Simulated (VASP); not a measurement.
# NdTe (R-3m) in VASP: single point with PBE+U

Aim: the single point of NdTe with PBE+U.

All numbers are computed with VASP 6.6.1; they aren't measurements. Logs are shortened: lines on timing, memory, paths and dates and some standing lists are left out, and cuts for length are marked.

## 1. The cell of the first run

It takes space group R-3m (No. 166, trigonal). Conventional cell: a = 3.223 Å, b = 3.223 Å, c = 15.426 Å, α = 90.00°, β = 90.00°, γ = 120.00°. Nd (site symmetry -3m) has 6 Te at 3.17 Å and 6 Nd at 3.22 Å within 4.2 Å. Te (site symmetry -3m) has 6 Nd at 3.17 Å and 6 Te at 3.22 Å within 4.2 Å.

## 2. Single point, PBE+U, collinear spin, antiferromagnetic start

The input, INCAR:

```
  ALGO = Normal
  EDIFF = 1E-6
  ENCUT = 600
  GGA = PE
  GGA_COMPAT = F
  ISIF = 2
  ISMEAR = 0
  ISPIN = 2
  LASPH = T
  LCHARG = F
  LDAU = T
  LDAUJ = 0.5 0
  LDAUL = 3 -1
  LDAUPRINT = 1
  LDAUTYPE = 1
  LDAUU = 6 0
  LMAXMIX = 6
  LORBIT = 11
  LREAL = F
  LWAVE = F
  MAGMOM = 3 -3 0 0
  NBANDS = 32
  NELM = 200
  PREC = Accurate
  SIGMA = 0.05
```

The input, KPOINTS:

```
k-points
0
Gamma
  7 7 7
```

The input, POSCAR:

```
NdTe
1.0
    1.6116346700      0.9304777100      5.1421272200
   -1.6116346700     -0.9304777100     10.2842544400
    0.0000000000     -3.7219108400     10.2842544400
Nd Te
2 2
Direct
    0.5000000000      0.5000000000      0.0000000000
    0.5000000000      0.5000000000      0.5000000000
    0.0000000000      0.0000000000      0.0000000000
    0.0000000000      0.0000000000      0.5000000000
```

Potentials or basis: VASP PAW PBE potentials, release 64 (Nd, Te).

Started as:

```bash
cat potpaw_PBE.64/Nd/POTCAR potpaw_PBE.64/Te/POTCAR > POTCAR
mpirun -np 1 vasp_std > vasp.out
```

OUTCAR:

```text
EDIFF = 1E-6
   ENCUT = 600
   GGA = PE
   ISIF = 2
   ISMEAR = 0
   ISPIN = 2
   LASPH = T
   LORBIT = 11
   LREAL = F
   NELM = 200
   PREC = Accurate

 ion  position               nearest neighbor table
   1  0.500  0.500  0.000-   4 3.17   4 3.17   4 3.17   3 3.17   4 3.17   3 3.17   2 3.22   2 3.22
                             2 3.22   2 3.22
   2  0.500  0.500  0.500-   3 3.17   3 3.17   4 3.17   4 3.17   3 3.17   3 3.17   1 3.22   1 3.22
                             1 3.22   1 3.22
   3  0.000  0.000  0.000-   2 3.17   2 3.17   2 3.17   1 3.17   2 3.17   1 3.17   4 3.22   4 3.22
                             4 3.22   4 3.22
   4  0.000  0.000  0.500-   1 3.17   1 3.17   2 3.17   2 3.17   1 3.17   1 3.17   3 3.22   3 3.22
                             3 3.22   3 3.22

  LATTYP: Found a simple monoclinic cell.
 ALAT       =     5.4685123594
 B/A-ratio  =     0.5894234349
 C/A-ratio  =     1.0209113367
 COS(beta)  =    -0.3403037789

  Lattice vectors:

 A1 = (   1.6116346700,   0.9304777100,   5.1421272200)
 A2 = (  -1.6116346700,   2.7914331300,   0.0000000000)
 A3 = (  -4.8349040100,  -2.7914331300,  -0.0000000000)

Analysis of symmetry for initial positions (statically):
=====================================================================
 Subroutine PRICEL returns following result:

  LATTYP: Found a trigonal (rhomboedric) cell.
 ALAT       =     5.4685123594
 COS(alpha) =     0.8262900071
[... 12 lines left out ...]
 Subroutine GETGRP returns: Found  4 space group operations
 (whereof  4 operations were pure point group operations)
 out of a pool of  4 trial point group operations.

The static configuration has the point symmetry C_2h.

[... 267 lines left out ...]
  o =  0.0090  v =  0.0000  0.0000  0.0000  0.0000  0.0000  0.0000  0.0000 -0.2360  0.5481  0.3532  0.2118  0.6117  0.3164 -0.0000      0.0000  0.0000  0.0000  0.0000  0.0000  0.0000  0.0000  0.0000  0.0000  0.0000  0.0000  0.0000  0.0000  0.0000
  o =  0.0102  v = -0.9389  0.2172 -0.0934 -0.1438 -0.1618  0.1254 -0.0000  0.0000  0.0000  0.0000  0.0000  0.0000  0.0000  0.0000      0.0000  0.0000  0.0000  0.0000  0.0000  0.0000  0.0000  0.0000  0.0000  0.0000  0.0000  0.0000  0.0000  0.0000
  o =  0.0131  v =  0.0000  0.0000  0.0000  0.0000  0.0000  0.0000  0.0000  0.0000 -0.0622  0.5620  0.0000 -0.3245  0.1077 -0.7506      0.0000  0.0000  0.0000  0.0000  0.0000  0.0000  0.0000  0.0000  0.0000  0.0000  0.0000  0.0000  0.0000  0.0000
  o =  0.0147  v =  0.0000  0.0000  0.0000  0.0000  0.0000  0.0000  0.0000  0.5208 -0.3285  0.1517  0.7020  0.2628 -0.1896  0.0000      0.0000  0.0000  0.0000  0.0000  0.0000  0.0000  0.0000  0.0000  0.0000  0.0000  0.0000  0.0000  0.0000  0.0000
  o =  0.9755  v =  0.0000  0.0000  0.0000  0.0000  0.0000  0.0000  0.0000 -0.8145 -0.3091 -0.0435  0.4491 -0.0754 -0.1784 -0.0000      0.0000  0.0000  0.0000  0.0000  0.0000  0.0000  0.0000  0.0000  0.0000  0.0000  0.0000  0.0000  0.0000  0.0000
  o =  0.9775  v =  0.0000  0.0000  0.0000  0.0000  0.0000  0.0000  0.0000 -0.0000  0.3699  0.4891 -0.0000 -0.2824 -0.6407  0.3657      0.0000  0.0000  0.0000  0.0000  0.0000  0.0000  0.0000  0.0000  0.0000  0.0000  0.0000  0.0000  0.0000  0.0000
  o =  0.9776  v =  0.0000  0.0000  0.0000  0.0000  0.0000  0.0000  0.0000  0.0982  0.4962 -0.3168  0.5106 -0.5487  0.2865  0.0000      0.0000  0.0000  0.0000  0.0000  0.0000  0.0000  0.0000  0.0000  0.0000  0.0000  0.0000  0.0000  0.0000  0.0000

 number of electron      39.9999999 magnetization      -0.0000000

 Free energy of the ion-electron system (eV)
  ---------------------------------------------------
  ext. energy  EPLUGINS =         0.00000000
  ---------------------------------------------------
  free energy    TOTEN  =       -19.57720798 eV

  energy without entropy =      -19.57251525  energy(sigma->0) =      -19.57486161

 E-fermi :   9.7476     XC(G=0): -11.4131

 val. band max:        9.7407108765   @ k =   0.4286   0.2857   0.0000
 cond. band min:       9.7487255251   @ k =   0.1429   0.2857   0.0000
 fundamental gap:      0.0080146487
 Fermi energy:         9.7476452528

 spin component 1

 k-point     1 :       0.0000    0.0000    0.0000
  band No.  band energies     occupation
      1     -28.4189      1.00000
      2     -26.9798      1.00000
      3     -10.3883      1.00000
      4      -9.7760      1.00000
      5      -8.7614      1.00000
      6      -8.6795      1.00000
[... 1673 lines left out ...]
     31      12.5082      0.00000
     32      12.6110      0.00000

 [... further k-points ...]
[... 5 lines left out ...]
  --------------------------------------------------------------------------------------
  -------------------------------------------------------------------------------------
  Total       16.4500472     16.5135582      4.8124485     -0.0550022      0.0005661      0.0039301
  in kB      284.8269581    285.9266305     83.3259052     -0.9523446      0.0098027      0.0680480
  external PRESSURE =     218.0264979 kB  Pullay stress =       0.0000000 kB

 VOLUME and BASIS-vectors are now :
 -----------------------------------------------------------------------------
  energy-cutoff  :      600.00
  volume of cell :       92.53
      direct lattice vectors                 reciprocal lattice vectors
     1.611634670  0.930477710  5.142127220     0.310244008  0.179119462  0.064824015
    -1.611634670 -0.930477710 10.284254440    -0.310244008  0.179119462  0.064824015
     0.000000000 -3.721910840 10.284254440     0.155122004 -0.268679193  0.000000000

 POSITION                                       TOTAL-FORCE (eV/Angst)
 -----------------------------------------------------------------------------------
      0.00000      0.00000      7.71319         0.000000     -0.000000      0.000000
      0.00000     -1.86096     12.85532        -0.000000      0.000000     -0.000000
      0.00000      0.00000      0.00000         0.000000     -0.000000      0.000000
      0.00000     -1.86096      5.14213         0.000000     -0.000000      0.000000
 -----------------------------------------------------------------------------------
    total drift:                               -0.000000      0.000000     -0.000000

  FREE ENERGIE OF THE ION-ELECTRON SYSTEM (eV)
  ---------------------------------------------------
  free  energy   TOTEN  =       -19.5772079755 eV

  energy  without entropy=      -19.5725152457  energy(sigma->0) =      -19.57486161

 total charge

# of ion       s       p       d       f       tot
--------------------------------------------------
    1        2.003   5.288   0.912   3.009  11.211
    2        2.003   5.288   0.912   3.009  11.211
    3        1.383   2.027   0.072   0.000   3.483
    4        1.383   2.027   0.072   0.000   3.483
--------------------------------------------------
tot          6.772  14.630   1.968   6.017  29.388

 magnetization (x)

# of ion       s       p       d       f       tot
--------------------------------------------------
    1       -0.007  -0.107   0.113   2.929   2.928
    2        0.007   0.107  -0.113  -2.929  -2.928
    3       -0.001   0.008  -0.001   0.000   0.006
    4        0.001  -0.008   0.001   0.000  -0.006
--------------------------------------------------
tot          0.000   0.000   0.000   0.000   0.000
```

stdout:

```text
POSCAR found type information on POSCAR NdTe
 POSCAR found :  2 types and       4 ions
 scaLAPACK will be used
 LDA part: xc-table for (Slater+PW92), standard interpolation
 POSCAR, INCAR and KPOINTS ok, starting setup
 FFT: planning ... GRIDC
 FFT: planning ... GRID_SOFT
 FFT: planning ... GRID
 WAVECAR not read
 entering main loop
```

Run time: 2.4 h. Hardware: 1 thread of Intel Xeon 6975P-C (Granite Rapids), shared host; peak memory 1.4 GiB.

Results:

| Quantity | Value |
| --- | --- |
| Free energy | -19.5772 eV |
| Pressure | 21.8 GPa |
| Band gap on the k mesh | zero (filled and empty bands overlap) |
| Net moment | 0.00 μB per cell |
| Site moments | Nd +2.93, -2.93; Te +0.01, -0.01 μB |
| Valence electrons inside the program's atomic spheres | Nd 11.21; Te 3.48 |

Stress tensor (GPa, compression positive):
```
28.48 -0.10  0.01
-0.10 28.59  0.00
 0.01  0.00  8.33
```

Levels at points of the mesh, in eV from the Fermi level:
Spin up:
| k point | band 17 | band 18 | band 19 | band 20 | band 21 | band 22 | band 23 | band 24 |
| --- | --- | --- | --- | --- | --- | --- | --- | --- |
| (0.00, 0.00, 0.00) | -2.16 | -2.10 | -0.44 | -0.04 | 1.31 | 1.42 | 1.77 | 1.82 |
Spin down:
| k point | band 17 | band 18 | band 19 | band 20 | band 21 | band 22 | band 23 | band 24 |
| --- | --- | --- | --- | --- | --- | --- | --- | --- |
| (0.00, 0.00, 0.00) | -2.16 | -2.10 | -0.44 | -0.04 | 1.31 | 1.42 | 1.77 | 1.82 |

Eigenvalues of the final occupation matrices:
```csv
site,spin,trace,eigenvalues
site 1 f,1,2.97,0.00 0.01 0.01 0.01 0.98 0.98 0.98
site 1 f,2,0.04,0.00 0.00 0.00 0.00 0.01 0.01 0.01
site 2 f,1,0.04,0.00 0.00 0.00 0.00 0.01 0.01 0.01
site 2 f,2,2.97,0.00 0.01 0.01 0.01 0.98 0.98 0.98
```

Caveat: the magnetic or orbital state may not be the lowest; the stress differs along the axes, from 8 to 29 GPa; the antiferromagnetic order is the one typed at the start, and another may lie lower; spin-orbit coupling is left out, which moves the levels of the heavy elements. The state reached can hang on the start; a lower one may exist.
